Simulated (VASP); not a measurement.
These are PBEsol GGA, VASP's PBE PAW potentials (set 64) (plane waves; VASP 6.6.1) values and carry that method's errors.

Input for VASP

### KPOINTS
```
k-points along high-symmetry lines
10
Line-mode
Reciprocal
  0.000000   0.000000   0.000000 ! GAMMA
  0.500000   0.000000   0.000000 ! M

  0.500000   0.000000   0.000000 ! M
  0.333333   0.333333   0.000000 ! K

  0.333333   0.333333   0.000000 ! K
  0.000000   0.000000   0.000000 ! GAMMA

  0.000000   0.000000   0.000000 ! GAMMA
  0.000000   0.000000   0.500000 ! A

  0.000000   0.000000   0.500000 ! A
  0.500000   0.000000   0.500000 ! L

  0.500000   0.000000   0.500000 ! L
  0.333333   0.333333   0.500000 ! H

  0.333333   0.333333   0.500000 ! H
  0.000000   0.000000   0.500000 ! A

  0.500000   0.000000   0.500000 ! L
  0.500000   0.000000   0.000000 ! M

  0.333333   0.333333   0.500000 ! H
  0.333333   0.333333   0.000000 ! K
```

INCAR:
```
# general
SYSTEM  = Ca(MgBi)2
PREC    = Accurate
ENCUT   = 400   # plane-wave cut-off (eV)
LREAL   = .False.
LASPH   = .True.
ICHARG  = 11

# electronic loop
EDIFF   = 1E-7
NELM    = 100   # most electronic steps
ALGO    = Normal   # blocked Davidson
LMAXMIX = 4

# smearing
ISMEAR  = 0   # Gaussian
SIGMA   = 0.05   # width (eV)

# functional
GGA     = PS

# output
LWAVE   = .False.
LCHARG  = .False.
LORBIT  = 11
```

File POSCAR:
```
Ca(MgBi)2
1
    4.7383114627     0.0000000000     0.0000000000
   -2.3691557313     4.1034979096    -0.0000000000
    0.0000000000    -0.0000000000     7.5823588492
Ca Mg Bi
1 2 2
Direct
  0.0000000000   0.0000000000   0.0000000000
  0.6666670000   0.3333330000   0.3708175911
  0.3333330000   0.6666670000   0.6291824089
  0.3333330000   0.6666670000   0.2373830590
  0.6666670000   0.3333330000   0.7626169410
```

POTCAR, in this order: Ca_sv Mg Bi_d (PBE.64 set). Program: vasp_std. Read from the step before: CHGCAR.

Output of the run:

OSZICAR:
```
       N       E                     dE             d eps       ncg     rms          rms(c)
DAV:   1     0.387616446145E+03    0.38762E+03   -0.19076E+04  4680   0.143E+03
DAV:   2     0.186975553858E+02   -0.36892E+03   -0.36436E+03  4896   0.410E+02
DAV:   3    -0.144649482839E+02   -0.33163E+02   -0.32463E+02  6022   0.144E+02
DAV:   4    -0.160901717668E+02   -0.16252E+01   -0.16220E+01  7942   0.306E+01
DAV:   5    -0.161402570729E+02   -0.50085E-01   -0.50039E-01  6768   0.412E+00
DAV:   6    -0.161421184529E+02   -0.18614E-02   -0.18612E-02  7782   0.801E-01
DAV:   7    -0.161421694453E+02   -0.50992E-04   -0.50991E-04  6678   0.123E-01
DAV:   8    -0.161421716733E+02   -0.22279E-05   -0.22276E-05  7480   0.238E-02
DAV:   9    -0.161421717666E+02   -0.93378E-07   -0.93640E-07  5630   0.414E-03
   1 F= -.16142172E+02 E0= -.16142172E+02  d E =-.149612E-11
```

OUTCAR:
```
 val. band max:        4.3476227795   @ k =   0.0000   0.0000   0.0000

 cond. band min:       4.8390196216   @ k =   0.0000   0.0000   0.0000



 k-point     1 :       0.0000    0.0000    0.0000
  band No.  band energies     occupation
      1     -37.0305      2.00000
      2     -18.1576      2.00000
      3     -18.1576      2.00000
      4     -18.1444      2.00000
      5     -17.6597      2.00000
      6     -17.6597      2.00000
      7     -17.6413      2.00000
      8     -17.6337      2.00000
      9     -17.6217      2.00000
     10     -17.6217      2.00000
     11     -17.6191      2.00000
     12     -17.6191      2.00000
     13     -17.6103      2.00000
     14     -17.6103      2.00000
     15      -6.8781      2.00000
     16      -6.1422      2.00000
     17      -0.0663      2.00000
     18       3.0357      2.00000
     19       3.0357      2.00000
     20       4.2039      2.00000
     21       4.2039      2.00000
     22       4.3476      2.00000
     23       4.8390      0.00000
     24       5.1961      0.00000
     25       6.4817      0.00000
     26       6.6323      0.00000

 k-point     2 :       0.0556    0.0000    0.0000
  band No.  band energies     occupation
      1     -37.0305      2.00000
      2     -18.1577      2.00000
      3     -18.1572      2.00000
      4     -18.1449      2.00000
      5     -17.6595      2.00000
      6     -17.6589      2.00000
      7     -17.6412      2.00000
      8     -17.6335      2.00000
      9     -17.6224      2.00000
     10     -17.6223      2.00000
     11     -17.6186      2.00000
     12     -17.6184      2.00000
     13     -17.6112      2.00000
     14     -17.6102      2.00000
     15      -6.8628      2.00000
     16      -6.1367      2.00000
     17      -0.0404      2.00000
     18       2.8672      2.00000
     19       3.0157      2.00000
     20       3.7774      2.00000
     21       4.1513      2.00000
     22       4.3195      2.00000
     23       5.2114      0.00000
...
```

The density is held fixed in this step, so its total energy and stress have no physical meaning. Unless said otherwise, spin-orbit coupling is left out, though it shifts the bands of the heavy elements here.

The structure comes from a computed database's Bi2CaMg2 entry (P-3m1); how it stands against other phases isn't given here. It was relaxed first.
